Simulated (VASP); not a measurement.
```xyz
64
Lattice="10.9371 0.0000 0.0000 0.0000 10.9371 0.0000 0.0000 0.0000 10.9371" Properties=species:S:1:pos:R:3 pbc="T T T"
Si     5.4685     0.0000     0.0000
Si     6.8357     1.3671     1.3671
Si     8.2028     2.7343     0.0000
Si     9.5699     4.1014     1.3671
Si     8.2028     0.0000     2.7343
Si     9.5699     1.3671     4.1014
Si     0.0000     0.0000     0.0000
Si     1.3671     1.3671     1.3671
Si     2.7343     2.7343     0.0000
Si     4.1014     4.1014     1.3671
Si     5.4685     5.4685     0.0000
Si     6.8357     6.8357     1.3671
Si     8.2028     8.2028     0.0000
Si     9.5699     9.5699     1.3671
Si     2.7343     0.0000     2.7343
Si     4.1014     1.3671     4.1014
Si     5.4685     2.7343     2.7343
Si     6.7872     4.0651     4.1160
Si     8.2028     5.4685     2.7343
Si     9.5699     6.8357     4.1014
Si     5.4685     0.0000     5.4685
Si     6.8357     1.3671     6.8357
Si     8.2028     2.7343     5.4685
Si     9.5699     4.1014     6.8357
Si     8.2028     0.0000     8.2028
Si     9.5699     1.3671     9.5699
Si     0.0000     5.4685     0.0000
Si     1.3671     6.8357     1.3671
Si     2.7343     8.2028     0.0000
Si     4.1014     9.5699     1.3671
Si     0.0000     2.7343     2.7343
Si     1.3671     4.1014     4.1014
Si     2.7343     5.4685     2.7343
Si     4.0546     6.8053     4.0775
Si     5.4685     8.2028     2.7343
Si     6.8357     9.5699     4.1014
Si     0.0000     0.0000     5.4685
Si     1.3671     1.3671     6.8357
Si     2.7343     2.7343     5.4685
Si     4.1371     4.0521     6.7979
Si     6.8644     6.8057     6.8299
Si     8.2028     8.2028     5.4685
Si     9.5699     9.5699     6.8357
Si     2.7343     0.0000     8.2028
Si     4.1014     1.3671     9.5699
Si     5.4685     2.7343     8.2028
Si     6.8357     4.1014     9.5699
Si     8.2028     5.4685     8.2028
Si     9.5699     6.8357     9.5699
Si     0.0000     8.2028     2.7343
Si     1.3671     9.5699     4.1014
Si     0.0000     5.4685     5.4685
Si     1.3671     6.8357     6.8357
Si     2.7343     8.2028     5.4685
Si     4.1014     9.5699     6.8357
Si     0.0000     2.7343     8.2028
Si     1.3671     4.1014     9.5699
Si     2.7343     5.4685     8.2028
Si     4.1014     6.8357     9.5699
Si     5.4685     8.2028     8.2028
Si     6.8357     9.5699     9.5699
Si     0.0000     8.2028     8.2028
Si     1.3671     9.5699     9.5699
B      5.4475     5.4726     5.4297
```
Cell charge +2.

Level of theory: PBE GGA, VASP's PBE PAW potentials (set 64) (plane waves; VASP). Run with PREC = Normal, LREAL = Auto, ISYM = 0, NELECT = 253.0, EDIFF = 1E-5, 400 eV cut-off, 1×1×1 Γ-centred mesh, Gaussian smearing of 0.050 eV, potentials Si B. Starting moments (MAGMOM): 64*0.0156. The cell's moment is fixed (NUPDOWN = 1).

At this cut-off the stress carries a Pulay error, which pulls relaxed volumes low. The cell is charged, with a uniform compensating background. The supercell is sampled at Γ alone, which is coarse: total energies, pressure and levels can be off, energies of defects by several tenths of an eV.

### Question
The ions are relaxed. Which structure does the run end with?

### Answer

```xyz
64
Lattice="10.9371 0.0000 0.0000 0.0000 10.9371 0.0000 0.0000 0.0000 10.9371" Properties=species:S:1:pos:R:3 pbc="T T T"
Si     5.4689     0.0063    10.9280
Si     6.8259     1.3765     1.3923
Si     8.1998     2.7433    10.9337
Si     9.5500     4.1005     1.3912
Si     8.1987     0.0058     2.7322
Si     9.5455     1.3797     4.1153
Si    10.9368     0.0074    10.9304
Si     1.3672     1.3587     1.3729
Si     2.7372     2.7432    10.9276
Si     4.1000     4.0917     1.3815
Si     5.4690     5.4748    10.9296
Si     6.8328     6.8241     1.3864
Si     8.1999     8.2045    10.9313
Si     9.5681     9.5605     1.3730
Si     2.7364     0.0017     2.7302
Si     4.0997     1.3675     4.1048
Si     5.4815     2.7887     2.7746
Si     6.6745     4.2445     4.2644
Si     8.1544     5.4561     2.7758
Si     9.5548     6.8234     4.1076
Si     5.4689     0.0078     5.4621
Si     6.8371     1.3669     6.8422
Si     8.1523     2.7914     5.4505
Si     9.5592     4.0914     6.8410
Si     8.2014     0.0011     8.1946
Si     9.5673     1.3596     9.5728
Si    10.9357     5.4741    10.9277
Si     1.3841     6.8193     1.3895
Si     2.7377     8.2042    10.9308
Si     4.1074     9.5407     1.3888
Si    10.9346     2.7423     2.7314
Si     1.3764     4.0913     4.1069
Si     2.7810     5.4884     2.7738
Si     4.2499     6.6694     4.2589
Si     5.4503     8.1614     2.7749
Si     6.8314     9.5465     4.1089
Si    10.9357     0.0080     5.4632
Si     1.3873     1.3772     6.8323
Si     2.7826     2.7878     5.4744
Si     4.2602     4.2457     6.6810
Si     6.6771     6.6640     6.6834
Si     8.1550     8.1603     5.4785
Si     9.5511     9.5395     6.8329
Si     2.7390     0.0066     8.1926
Si     4.1093     1.3797     9.5519
Si     5.4585     2.7901     8.1459
Si     6.8356     4.0919     9.5647
Si     8.1527     5.4869     8.1443
Si     9.5460     6.8192     9.5527
Si     0.0004     8.2046     2.7309
Si     1.3830     9.5410     4.1140
Si     0.0004     5.4748     5.4619
Si     1.3787     6.8240     6.8412
Si     2.7820     8.1605     5.4461
Si     4.1019     9.5477     6.8389
Si     0.0033     2.7433     8.1926
Si     1.3861     4.1011     9.5539
Si     2.7842     5.4576     8.1461
Si     4.1018     6.8239     9.5607
Si     5.4855     8.1591     8.1449
Si     6.8275     9.5381     9.5550
Si    10.9368     8.2048     8.1945
Si     1.3670     9.5607     9.5748
B      5.4670     5.4835     5.4518
```
Cell charge +2. The cell ends with 1.00 μB, on the first 30 sites 0.01 0.01 0.01 0.01 0.01 0.01 0.01 0.01 0.01 0.01 0.01 0.01 0.01 0.01 0.01 0.01 0.01 0.01 0.01 0.01 0.01 0.01 0.01 0.01 0.01 0.01 0.01 0.01 0.01 0.01 μB.

### Question
How much energy does the relaxation gain?

### Answer
The energy (σ→0) changes by -21.6 meV/atom, in 12 ionic steps.

| step | E(σ→0) (eV) | max force (eV/Å) | pressure (GPa) | volume (Å³) |
|---|---|---|---|---|
| 1 | -350.9560 | 2.320 | -2.42 | 1308.29 |
| 2 | -351.6700 | 1.463 | -2.64 | 1308.29 |
| 3 | -351.9926 | 0.971 | -2.78 | 1308.29 |
| 4 | -352.2281 | 0.447 | -2.88 | 1308.29 |
| 5 | -352.2503 | 0.462 | -2.90 | 1308.29 |
| 6 | -352.3217 | 0.134 | -2.91 | 1308.29 |
| 7 | -352.3240 | 0.129 | -2.91 | 1308.29 |
| 8 | -352.3334 | 0.055 | -2.91 | 1308.29 |
| 9 | -352.3337 | 0.073 | -2.91 | 1308.29 |
| 10 | -352.3358 | 0.042 | -2.91 | 1308.29 |
| 11 | -352.3360 | 0.047 | -2.91 | 1308.29 |
| 12 | -352.3376 | 0.018 | -2.91 | 1308.29 |

The cell is a supercell with a defect, built from Si (diamond): B_Si, charge +2. Boron is a shallow acceptor in silicon, so this charge isn't held by the defect: it is made of holes in the valence band, spread over the whole cell, as the small, even site moments show.
